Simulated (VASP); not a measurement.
Level of theory: PBEsol GGA, VASP's PBE PAW potentials (set 64) (plane waves; VASP 6.6.1).

Input for VASP

**KPOINTS**
```
Automatic mesh
0
Gamma
13 13 13
0 0 0
```

**INCAR**
```
SYSTEM = Cs
PREC = Accurate
ENCUT = 500
EDIFF = 1E-6
NELM = 100
ALGO = Normal
LREAL = .FALSE.
LASPH = .TRUE.
ISMEAR = 1
SIGMA = 0.1
GGA = PS
LMAXMIX = 4
LWAVE = .FALSE.
LCHARG = .FALSE.
IBRION = 2
ISIF = 3
NSW = 40
EDIFFG = -0.02
PSTRESS = 100
```

### POSCAR
```
Cs
1.0
 -2.0239676268   2.0239676268   2.0239676268
  2.0239676268  -2.0239676268   2.0239676268
  2.0239676268   2.0239676268  -2.0239676268
Cs
1
Cartesian
  0.0000000000   0.0000000000   0.0000000000
```

POTCAR, in this order: Cs_sv (PBE.64 set). Program: vasp_std.

Output of the run:

OSZICAR:
```
       N       E                     dE             d eps       ncg     rms          rms(c)
DAV:   1     0.422253705351E+02    0.42225E+02   -0.42218E+03  1352   0.919E+02
DAV:   2     0.126845865807E+01   -0.40957E+02   -0.40262E+02  1816   0.135E+02
DAV:   3     0.110900371815E+00   -0.11576E+01   -0.11573E+01  1592   0.281E+01
DAV:   4     0.107677494007E+00   -0.32229E-02   -0.32229E-02  2160   0.160E+00
DAV:   5     0.107676282593E+00   -0.12114E-05   -0.12117E-05  1672   0.213E-02    0.117E+00
DAV:   6     0.177289742352E+00    0.69613E-01   -0.88931E-02  1432   0.178E+00    0.552E-01
DAV:   7     0.199133498022E+00    0.21844E-01   -0.72519E-02  1544   0.163E+00    0.140E-01
DAV:   8     0.199452127496E+00    0.31863E-03   -0.37006E-04  1832   0.188E-01    0.175E-02
DAV:   9     0.199451686548E+00   -0.44095E-06   -0.41324E-06  1840   0.186E-02
   1 F= 0.22694028E+01 E0= 0.22695111E+01  d E =0.226940E+01
       N       E                     dE             d eps       ncg     rms          rms(c)
DAV:   1     0.217314213960E+00    0.17862E-01   -0.26048E-01  1344   0.341E+00    0.456E-01
DAV:   2     0.226668030397E+00    0.93538E-02   -0.13210E-02  1352   0.741E-01    0.205E-01
DAV:   3     0.229205999493E+00    0.25380E-02   -0.95592E-03  1448   0.611E-01    0.410E-02
DAV:   4     0.229214517688E+00    0.85182E-05   -0.34222E-05  1704   0.574E-02    0.231E-02
DAV:   5     0.229213161066E+00   -0.13566E-05   -0.82523E-06  1520   0.214E-02    0.572E-03
DAV:   6     0.229213220227E+00    0.59161E-07   -0.14077E-07   840   0.325E-03
   2 F= 0.22688225E+01 E0= 0.22688884E+01  d E =-.580332E-03
       N       E                     dE             d eps       ncg     rms          rms(c)
DAV:   1     0.222579045413E+00   -0.66341E-02   -0.10581E-02  1360   0.682E-01    0.918E-02
DAV:   2     0.222958178780E+00    0.37913E-03   -0.53927E-04  1368   0.150E-01    0.414E-02
DAV:   3     0.223062020356E+00    0.10384E-03   -0.39024E-04  1432   0.124E-01    0.816E-03
DAV:   4     0.223063461180E+00    0.14408E-05   -0.13473E-06  1360   0.115E-02    0.467E-03
DAV:   5     0.223064204550E+00    0.74337E-06   -0.36724E-07   736   0.466E-03
   3 F= 0.22687776E+01 E0= 0.22688504E+01  d E =-.625185E-03
```

**OUTCAR**
```
------------------------ aborting loop because EDIFF is reached ----------------------------------------
  FORCE on cell =-STRESS in cart. coord.  units (eV):
  Direction    XX          YY          ZZ          XY          YZ          ZX
  --------------------------------------------------------------------------------------
  Total        2.0460869      2.0460869      2.0460869      0.0000000      0.0000000     -0.0000000
  in kB      100.0182554    100.0182554    100.0182554      0.0000000      0.0000000     -0.0000000
  external PRESSURE =       0.0182554 kB  Pullay stress =     100.0000000 kB
  volume of cell :       32.78
      direct lattice vectors                 reciprocal lattice vectors
    -2.016036835  2.016036835  2.016036835     0.000000000  0.248011341  0.248011341
     2.016036835 -2.016036835  2.016036835     0.248011341  0.000000000  0.248011341
     2.016036835  2.016036835 -2.016036835     0.248011341  0.248011341  0.000000000
 POSITION                                       TOTAL-FORCE (eV/Angst)
 -----------------------------------------------------------------------------------
     -0.00000      0.00000      0.00000        -0.000000     -0.000000      0.000000
 -----------------------------------------------------------------------------------
    total drift:                                0.000000     -0.000000      0.000000
  FREE ENERGIE OF THE ION-ELECTRON SYSTEM (eV)
  ---------------------------------------------------
  free  energy   TOTEN  =         0.2230642045 eV

  energy  without entropy=        0.2232824481  energy(sigma->0) =        0.22313695
  enthalpy is  TOTEN    =         2.2687776407 eV   P V=        2.0457134362

 reached required accuracy - stopping structural energy minimisation
```
(Selected blocks of OUTCAR.)

CONTCAR:
```
Cs
   1.00000000000000
    -2.0160368352428399    2.0160368352428399    2.0160368352428399
     2.0160368352428399   -2.0160368352428399    2.0160368352428399
     2.0160368352428399    2.0160368352428399   -2.0160368352428399
  Cs
     1
Direct
     0.0000000000000000    0.0000000000000000    0.0000000000000000
```

The compound is Cs in the bcc structure. This run relaxes it under an external pressure of 10 GPa, where real caesium is no longer bcc but has gone over to other structures, so the cell is hypothetical. Symmetry was kept, so distortions that lower it aren't found.
